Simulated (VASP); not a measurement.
**ZnC4H10: single point with rev-vdW-DF2**

The system is ZnC4H10, in a box.

```
Zn C H
1.0
    16.63766    0.00000    0.00000
     0.00000   17.13766    0.00000
     0.00000    0.00000   17.63766
Zn C H
1 4 10
Cartesian
  8.7314 8.3238 8.5878
  7.6533 6.7300 8.8770
  6.1659 6.8825 8.5260
  9.7929 9.9313 8.3056
  9.8079 10.9115 9.4908
  7.7648 6.4335 9.9335
  8.0992 5.9073 8.2932
  5.6834 7.6777 9.1098
  5.6002 5.9570 8.7183
  6.0178 7.1327 7.4660
  9.4119 10.4351 7.4025
  10.8211 9.6211 8.0586
  8.7980 11.2612 9.7483
  10.4102 11.8078 9.2739
  10.2288 10.4540 10.3956
```

```yaml
Program: VASP 6.6.1
Task: single point
Functional: rev-vdW-DF2
Potentials_or_basis: VASP PAW PBE potentials, release 64 (Zn, C, H)
Cutoff: 400 eV
k_mesh: 1 × 1 × 1
Occupations: gaussian, width 0.005 eV
Spin: no spin polarisation
Further_INCAR_settings: ALGO = Fast; EDIFF = 1e-06; NBANDS = 32; ISYM = 0
```

The largest force is 0.142 eV/Å. The gap between the frontier levels is 4.36 eV.

Forces in eV/Å, atoms in the order of the input:
```
Zn   0.005  0.019 -0.007
C   -0.035  0.018 -0.001
C    0.075 -0.028 -0.011
C   -0.031  0.029  0.108
C   -0.020 -0.054 -0.129
H    0.003 -0.011  0.078
H    0.026 -0.051 -0.053
H   -0.047  0.099  0.085
H   -0.040 -0.092  0.019
H   -0.004  0.022 -0.105
H   -0.045  0.046 -0.077
H    0.095 -0.033 -0.015
H   -0.097  0.025  0.019
H    0.062  0.077 -0.025
H    0.053 -0.066  0.114
```

Levels at points of the mesh, in eV from the valence-band top:
| k point | band 17 | band 18 | band 19 | band 20 | band 21 | band 22 |
| --- | --- | --- | --- | --- | --- | --- |
| (0.00, 0.00, 0.00) | -2.47 | -1.61 | 0.00 | 4.36 | 4.47 | 4.57 |

Run time: 16 min on 4 MPI ranks on Intel(R) Xeon(R) Platinum 8488C (Sapphire Rapids), on a shared host, peak memory 2.5 GiB a rank.

Caveat: the PAW data sets were made with another functional, which shifts forces and pressure a little.
